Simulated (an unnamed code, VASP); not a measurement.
# Al2O3 (amorphous Al2O3 at 3.05 g/cm^3): VASP beside the unnamed code, part 2 of 4

Aim: how closely do two programs agree when they are given the same cell, functional and k mesh? Of the first pair: The structure shown is the start of the unnamed-code relaxation below; VASP solves that cell, so the two are compared at the walk's first step.

VASP 6.6.1 and the unnamed code.

So far: The structure; the unnamed code: relaxation, PBE.

## 3. VASP: single point, PBE, start cell, pair 1

Level of this step: PBE; plane waves and PAW (Al, O) (VASP).

The same cell, functional and mesh now go to VASP, with its own data sets.

Lines of VASP's logs that name or quote its potential files are left out.

File INCAR:

```
SYSTEM = Al2O3
PREC = Accurate
ENCUT = 520
EDIFF = 1E-06
NELM = 120
ISMEAR = 0
SIGMA = 0.01
LREAL = Auto
ALGO = Normal
GGA = PE
NBANDS = 280
LORBIT = 11
LWAVE = .FALSE.
LCHARG = .FALSE.
ISIF = 2
LASPH = .TRUE.
GGA_COMPAT = .FALSE.
EFERMI = MIDGAP
NCORE = 2
```

File POSCAR:

```
Al2O3
1.0
   10.1606300000     -0.0076600000      0.0467800000
   -0.0075800000      9.8649600000     -0.0289600000
    0.0463100000     -0.0289600000      9.8577600000
Al O
36 54
Direct
    0.9439302223      0.5029067963      0.5222694735
    0.3780185795      0.6453125556      0.5589408286
    0.4797822640      0.4889450958      0.0672886777
    0.1695185854      0.1746316510      0.3499909973
    0.0244794722      0.9955185875      0.0954258441
    0.7372779337      0.3981281465      0.9071371112
    0.0825595690      0.9502554723      0.5386677361
    0.4784696420      0.0863326803      0.9220773669
    0.2484731840      0.7404462188      0.0748973141
    0.2695958242      0.5010389468      0.3095326317
    0.0786733921      0.3051767007      0.1261501169
    0.6499429440      0.1657813999      0.4022208593
    0.9317044724      0.7356333118      0.7098183366
    0.0230770425      0.3559723449      0.8037352720
    0.2866842096      0.3052913104      0.8836520821
    0.7228572252      0.8092742234      0.9123189569
    0.7582756401      0.7250775262      0.2297100062
    0.2344319170      0.3824693785      0.6094396281
    0.5407783502      0.2944771666      0.6755216649
    0.2657474289      0.8507467760      0.3193124972
    0.0230318027      0.7300210670      0.2918577833
    0.5332660374      0.8813371501      0.4547967630
    0.3256206648      0.0838554815      0.5468479573
    0.5427329868      0.9075218165      0.1764186572
    0.6058064647      0.9845358389      0.7101585483
    0.8201635653      0.3966429673      0.2791627640
    0.8098223307      0.9177019677      0.4934379778
    0.9549422434      0.6043331444      0.9947319969
    0.8749787146      0.0853423670      0.8769578495
    0.9184999275      0.2153078723      0.5548286720
    0.5672976047      0.5799819009      0.3540315542
    0.4445859917      0.7449804964      0.8631653542
    0.1980613084      0.6335494062      0.8156906115
    0.6633409147      0.5869850945      0.6734560387
    0.7244970571      0.1447099390      0.1004182317
    0.2027723586      0.9815354150      0.8409658558
    0.3717768603      0.3132173169      0.7123097998
    0.5026863458      0.9156558774      0.8514512148
    0.0348663796      0.1110658922      0.4659360158
    0.9093591593      0.6792396811      0.1487083232
    0.8558303094      0.0291484179      0.0722485023
    0.9348726109      0.3933384216      0.1487110398
    0.4438408114      0.5020984616      0.2548832492
    0.0877256018      0.6800889768      0.6933209546
    0.7259258423      0.5476334837      0.2977147602
    0.7708641414      0.2278059059      0.9492862714
    0.5719366168      0.1533138354      0.7822451321
    0.1139779172      0.2890118716      0.9501892820
    0.6466595893      0.4791979503      0.0316021933
    0.8308977027      0.6105817793      0.6215522648
    0.5836938892      0.0089389933      0.3318962597
    0.2061058491      0.9966634803      0.6583769277
    0.1167640085      0.8288280259      0.4164679034
    0.3799261477      0.7885077644      0.4553633117
    0.4758995892      0.0097302637      0.5816046653
    0.3734439275      0.8644388951      0.1690104490
    0.9345822414      0.8909602374      0.6156147493
    0.4003547801      0.3471860078      0.0037763052
    0.1275053833      0.6196242822      0.9838421322
    0.2815662118      0.5143274900      0.4925179003
    0.1919440778      0.3474127031      0.2604325859
    0.7201189006      0.2423950517      0.2521194063
    0.1918509696      0.4460437517      0.7850203940
    0.6538899696      0.4193578905      0.7437851633
    0.8548543090      0.8303544686      0.3441103233
    0.7794332157      0.0978485410      0.5076479655
    0.3590483865      0.6555380551      0.7322645407
    0.4015366215      0.6418539464      0.0064826296
    0.2537554503      0.2405541442      0.5011479046
    0.2774656964      0.0288763870      0.3777284510
    0.0064614666      0.5768833163      0.3826431434
    0.2604352074      0.8204727053      0.8990153676
    0.5460298604      0.5868464624      0.5364050045
    0.9303454812      0.2008211135      0.7412225716
    0.9023115770      0.4658418931      0.8805226183
    0.8784853360      0.7328362275      0.8829721350
    0.8552440585      0.3567614265      0.4553188041
    0.0427984905      0.3788086937      0.6113526994
    0.3098670125      0.1137193517      0.8965219009
    0.0433036151      0.0079981964      0.9105725727
    0.7544547572      0.9628175362      0.8175883570
    0.1116788259      0.8553702503      0.1566935274
    0.5669890529      0.0669131052      0.0743083678
    0.6710491074      0.8090058886      0.0853071218
    0.5617821009      0.2764667696      0.5017393719
    0.6178538970      0.6961853981      0.8117521956
    0.5909293805      0.7586426077      0.3160379857
    0.6641466669      0.8594219226      0.5758123628
    0.2223772472      0.6604667693      0.2442973160
    0.0844639648      0.1352525923      0.1904150325
```

File KPOINTS:

```
Automatic mesh
0
Gamma
1 1 1
0 0 0
```

PAW data sets: Al and O (PBE family, release 64).

The run is started by

```bash
$ mpirun -np 8 vasp_gam
```

Numbers of over 12 decimals in the logs are rounded to 6 here.

The program printed:

```text
[banner, memory and clock lines left out]
running    8 mpi-ranks, on    1 nodes
[...]
LDA part: xc-table for (Slater+PW92), standard interpolation
 POSCAR, INCAR and KPOINTS ok, starting setup
[...]
entering main loop
       N       E                     dE             d eps       ncg     rms          rms(c)
DAV:   1     0.364607632083E+04    0.36461E+04   -0.25288E+05   560   0.152E+03
DAV:   2    -0.443729377396E+03   -0.40898E+04   -0.39349E+04   696   0.359E+02
DAV:   3    -0.753015409921E+03   -0.30929E+03   -0.30726E+03   664   0.105E+02
DAV:   4    -0.758322873842E+03   -0.53075E+01   -0.52896E+01   664   0.151E+01
[...]
DAV:  16    -0.663614856413E+03    0.34614E-05   -0.19978E-05   672   0.169E-02    0.812E-03
DAV:  17    -0.663614856776E+03   -0.36281E-06   -0.23011E-05   648   0.129E-02    0.553E-03
DAV:  18    -0.663614856459E+03    0.31725E-06   -0.39279E-06   584   0.539E-03
   1 F= -.66361486E+03 E0= -.66361486E+03  d E =0.000000E+00
```

Parts of OUTCAR (step 3):

```text
  Total       21.5353677      5.3703566      5.5885680     -0.3770653      0.5326051     -0.5469376
  in kB       34.9206284      8.7082900      9.0621301     -0.6114294      0.8636447     -0.8868854
  external PRESSURE =      17.5636828 kB  Pullay stress =       0.0000000 kB

 POSITION                                       TOTAL-FORCE (eV/Angst)
 -----------------------------------------------------------------------------------
      9.61130      4.93880      5.17800        -0.011577      0.005547      0.022352
      3.86190      6.34690      5.50890        -0.150327      0.102808      0.054321
      4.87430      4.81780      0.67160        -0.199233      0.062777      0.110981
      1.73730      1.71130      3.45300         0.009413      0.058805     -0.073983
      0.24560      9.81780      0.91300         0.161323     -0.007673      0.049237
[...]
8.34330      3.89850      2.77880        -0.064635      0.011237      0.103319
      8.24420      9.03260      4.87550         0.048004      0.068592     -0.147731
      9.74430      5.92560      9.83300        -0.220011     -0.046588      0.038850
      8.93030      0.80980      8.68330         0.018416      0.058267     -0.042435
      9.35660      2.10090      5.50610        -0.033866      0.084376      0.081667
      5.77610      5.70690      3.49970        -0.138521      0.079143      0.154454
      4.55160      7.32080      8.50810        -0.019432      0.053379      0.028300
      2.04540      6.22480      8.03180         0.062223     -0.094453      0.114139
[...]
-----------------------------------------------------------------------------------
    total drift:                               -0.014372      0.001221     -0.016146

  FREE ENERGIE OF THE ION-ELECTRON SYSTEM (eV)
  ---------------------------------------------------
  free  energy   TOTEN  =      -663.6148564587 eV

  energy  without entropy=     -663.6148564587  energy(sigma->0) =     -663.61485646

[... 3 further parts left out ...]
[key lines of the parts left out:]
E-fermi :   5.8841
```

The run ends at a pressure of 1.76 GPa, with forces up to 0.35 eV/Å.

## 4. Differences

Known differences besides the potentials themselves: fixed occupations in the unnamed code, narrow Gaussian smearing in VASP; the cutoff is 420 eV in the unnamed code and 520 eV in VASP (PREC = Accurate, projectors in real space). Total energies have different zeros and are not compared.

Forces on 8 of the 90 atoms, those with the largest forces and the largest differences (eV/Å; atoms numbered as in POSCAR):

```tsv
atom	unnamed code x, y, z	VASP x, y, z
Al1	0.006, 0.010, -0.013	-0.012, 0.006, 0.022
Al3	-0.189, 0.045, 0.082	-0.199, 0.063, 0.111
Al11	0.176, -0.142, -0.072	0.191, -0.145, -0.085
Al13	-0.259, 0.149, 0.001	-0.299, 0.174, -0.001
Al19	0.199, -0.076, -0.076	0.210, -0.067, -0.062
Al28	-0.211, -0.041, 0.045	-0.220, -0.047, 0.039
O44	0.244, -0.081, -0.125	0.268, -0.092, -0.139
O49	0.258, 0.049, 0.005	0.256, 0.058, 0.012
```

The forces differ by 9.7 meV/Å r.m.s., which is 11.8 % of the r.m.s. force of 0.082 eV/Å (both taken over all components).

## 5. The unnamed code: relaxation, PBE

The two programs are compared at the cell with which this relaxation starts, whose forces are those of its first step. The cell compared in this pair holds 1008.01 Å³, against 988.05 Å³ for the pair before.

The structure compared here is the start of the unnamed-code relaxation; VASP solves that cell, so the two are compared at the walk's first step.

File input.yaml:

```yaml
crystal:
  lattice:
    - [10.36589, -0.00766, 0.04678]
    - [-0.00774, 9.86496, -0.02896]
    - [0.04725, -0.02896, 9.85776]
  atoms:
    - { symbol: Al, position: [0.94393, 0.50291, 0.52227] }
    - { symbol: Al, position: [0.37802, 0.64531, 0.55894] }
    - { symbol: Al, position: [0.47978, 0.48895, 0.06729] }
    - { symbol: Al, position: [0.16952, 0.17463, 0.34999] }
    - { symbol: Al, position: [0.02448, 0.99552, 0.09543] }
    - { symbol: Al, position: [0.73728, 0.39813, 0.90714] }
    - { symbol: Al, position: [0.08256, 0.95026, 0.53867] }
    - { symbol: Al, position: [0.47847, 0.08633, 0.92208] }
    - { symbol: Al, position: [0.24847, 0.74045, 0.0749] }
    - { symbol: Al, position: [0.2696, 0.50104, 0.30953] }
    - { symbol: Al, position: [0.07867, 0.30518, 0.12615] }
    - { symbol: Al, position: [0.64994, 0.16578, 0.40222] }
    - { symbol: Al, position: [0.9317, 0.73563, 0.70982] }
    - { symbol: Al, position: [0.02308, 0.35597, 0.80374] }
    - { symbol: Al, position: [0.28668, 0.30529, 0.88365] }
    - { symbol: Al, position: [0.72286, 0.80927, 0.91232] }
    - { symbol: Al, position: [0.75828, 0.72508, 0.22971] }
    - { symbol: Al, position: [0.23443, 0.38247, 0.60944] }
    - { symbol: Al, position: [0.54078, 0.29448, 0.67552] }
    - { symbol: Al, position: [0.26575, 0.85075, 0.31931] }
    - { symbol: Al, position: [0.02303, 0.73002, 0.29186] }
    - { symbol: Al, position: [0.53327, 0.88134, 0.4548] }
    - { symbol: Al, position: [0.32562, 0.08386, 0.54685] }
    - { symbol: Al, position: [0.54273, 0.90752, 0.17642] }
    - { symbol: Al, position: [0.60581, 0.98454, 0.71016] }
    - { symbol: Al, position: [0.82016, 0.39664, 0.27916] }
    - { symbol: Al, position: [0.80982, 0.9177, 0.49344] }
    - { symbol: Al, position: [0.95494, 0.60433, 0.99473] }
    - { symbol: Al, position: [0.87498, 0.08534, 0.87696] }
    - { symbol: Al, position: [0.9185, 0.21531, 0.55483] }
    - { symbol: Al, position: [0.5673, 0.57998, 0.35403] }
    - { symbol: Al, position: [0.44459, 0.74498, 0.86317] }
    - { symbol: Al, position: [0.19806, 0.63355, 0.81569] }
    - { symbol: Al, position: [0.66334, 0.58698, 0.67346] }
    - { symbol: Al, position: [0.7245, 0.14471, 0.10042] }
    - { symbol: Al, position: [0.20277, 0.98154, 0.84097] }
    - { symbol: O, position: [0.37178, 0.31322, 0.71231] }
    - { symbol: O, position: [0.50269, 0.91566, 0.85145] }
    - { symbol: O, position: [0.03487, 0.11107, 0.46594] }
    - { symbol: O, position: [0.90936, 0.67924, 0.14871] }
    - { symbol: O, position: [0.85583, 0.02915, 0.07225] }
    - { symbol: O, position: [0.93487, 0.39334, 0.14871] }
    - { symbol: O, position: [0.44384, 0.5021, 0.25488] }
    - { symbol: O, position: [0.08773, 0.68009, 0.69332] }
    - { symbol: O, position: [0.72593, 0.54763, 0.29771] }
    - { symbol: O, position: [0.77086, 0.22781, 0.94929] }
    - { symbol: O, position: [0.57194, 0.15331, 0.78225] }
    - { symbol: O, position: [0.11398, 0.28901, 0.95019] }
    - { symbol: O, position: [0.64666, 0.4792, 0.0316] }
    - { symbol: O, position: [0.8309, 0.61058, 0.62155] }
    - { symbol: O, position: [0.58369, 0.00894, 0.3319] }
    - { symbol: O, position: [0.20611, 0.99666, 0.65838] }
    - { symbol: O, position: [0.11676, 0.82883, 0.41647] }
    - { symbol: O, position: [0.37993, 0.78851, 0.45536] }
    - { symbol: O, position: [0.4759, 0.00973, 0.5816] }
    - { symbol: O, position: [0.37344, 0.86444, 0.16901] }
    - { symbol: O, position: [0.93458, 0.89096, 0.61561] }
    - { symbol: O, position: [0.40035, 0.34719, 0.00378] }
    - { symbol: O, position: [0.12751, 0.61962, 0.98384] }
    - { symbol: O, position: [0.28157, 0.51433, 0.49252] }
    - { symbol: O, position: [0.19194, 0.34741, 0.26043] }
    - { symbol: O, position: [0.72012, 0.24239, 0.25212] }
    - { symbol: O, position: [0.19185, 0.44604, 0.78502] }
    - { symbol: O, position: [0.65389, 0.41936, 0.74379] }
    - { symbol: O, position: [0.85485, 0.83035, 0.34411] }
    - { symbol: O, position: [0.77943, 0.09785, 0.50765] }
    - { symbol: O, position: [0.35905, 0.65554, 0.73226] }
    - { symbol: O, position: [0.40154, 0.64185, 0.00648] }
    - { symbol: O, position: [0.25376, 0.24055, 0.50115] }
    - { symbol: O, position: [0.27747, 0.02888, 0.37773] }
    - { symbol: O, position: [0.00646, 0.57688, 0.38264] }
    - { symbol: O, position: [0.26044, 0.82047, 0.89902] }
    - { symbol: O, position: [0.54603, 0.58685, 0.5364] }
    - { symbol: O, position: [0.93035, 0.20082, 0.74122] }
    - { symbol: O, position: [0.90231, 0.46584, 0.88052] }
    - { symbol: O, position: [0.87849, 0.73284, 0.88297] }
    - { symbol: O, position: [0.85524, 0.35676, 0.45532] }
    - { symbol: O, position: [0.0428, 0.37881, 0.61135] }
    - { symbol: O, position: [0.30987, 0.11372, 0.89652] }
    - { symbol: O, position: [0.0433, 0.008, 0.91057] }
    - { symbol: O, position: [0.75445, 0.96282, 0.81759] }
    - { symbol: O, position: [0.11168, 0.85537, 0.15669] }
    - { symbol: O, position: [0.56699, 0.06691, 0.07431] }
    - { symbol: O, position: [0.67105, 0.80901, 0.08531] }
    - { symbol: O, position: [0.56178, 0.27647, 0.50174] }
    - { symbol: O, position: [0.61785, 0.69619, 0.81175] }
    - { symbol: O, position: [0.59093, 0.75864, 0.31604] }
    - { symbol: O, position: [0.66415, 0.85942, 0.57581] }
    - { symbol: O, position: [0.22238, 0.66047, 0.2443] }
    - { symbol: O, position: [0.08446, 0.13525, 0.19042] }
kpoints:
  mp_grid: { grid: [1, 1, 1] }
hamiltonian:
  xc: pbe
scf:
  occupations: { method: fixed }
output:
  forces: true
  eigenvalues: true
  stress: true
relax:
  f_tol: 0.05
  max_steps: 70
```

The run is started by

```bash
$ dft run input.yaml --threads 4 --pin off --max-ram 8192MiB --backend cpu --events-out ev --progress --plain --runs-dir out
```

The program printed:

```text
[...]
Crystal: 90 atoms, lattice volume = 1008.015 Å³
Basis set: ecut = 420 eV, 19705 PW (Γ), exchange–correlation on 144×144×144 points (8 copies of the dense FFT grid, shifted against one another)
Bands: 306, of which v1, the nominal top of the filled ones, is band 216 counted from 1 (215 counted from 0)
Symmetry: 1 space group operations
[...]
k-points: 1
[...]
- { symbol: O, position: [0.501438, 0.915605, 0.851612] }
    - { symbol: O, position: [0.035263, 0.111027, 0.466653] }
    - { symbol: O, position: [0.909333, 0.680150, 0.148903] }
    - { symbol: O, position: [0.856859, 0.029672, 0.071590] }
    - { symbol: O, position: [0.935632, 0.392702, 0.150110] }
    - { symbol: O, position: [0.445113, 0.502454, 0.254179] }
    - { symbol: O, position: [0.085853, 0.680369, 0.694294] }
[...]
- { symbol: O, position: [0.591700, 0.758586, 0.316213] }
    - { symbol: O, position: [0.663643, 0.861414, 0.575719] }
    - { symbol: O, position: [0.223656, 0.660100, 0.244085] }
    - { symbol: O, position: [0.084321, 0.135413, 0.190915] }
```

Elapsed: 27 s, on 4 threads of Intel Xeon Platinum 8488C (Sapphire Rapids), shared host; peak memory 1.3 GiB.

(Part 2 of 4 ends here.)

[Lines on the potential files, build, host, timing and source positions are cut from VASP's logs without a mark.]

[Logs are printed without paths, hosts, clocks, repeated set-up lines and the standing remarks that a program may print on its own settings, such as how far it seeks lower states.]

[Hosts, paths, dates, database ids (printed as entryN), source tags and the programs' standing remarks are cut or masked in the printed files.]

[VASP runs that did not converge can be left out without a line of their own.]
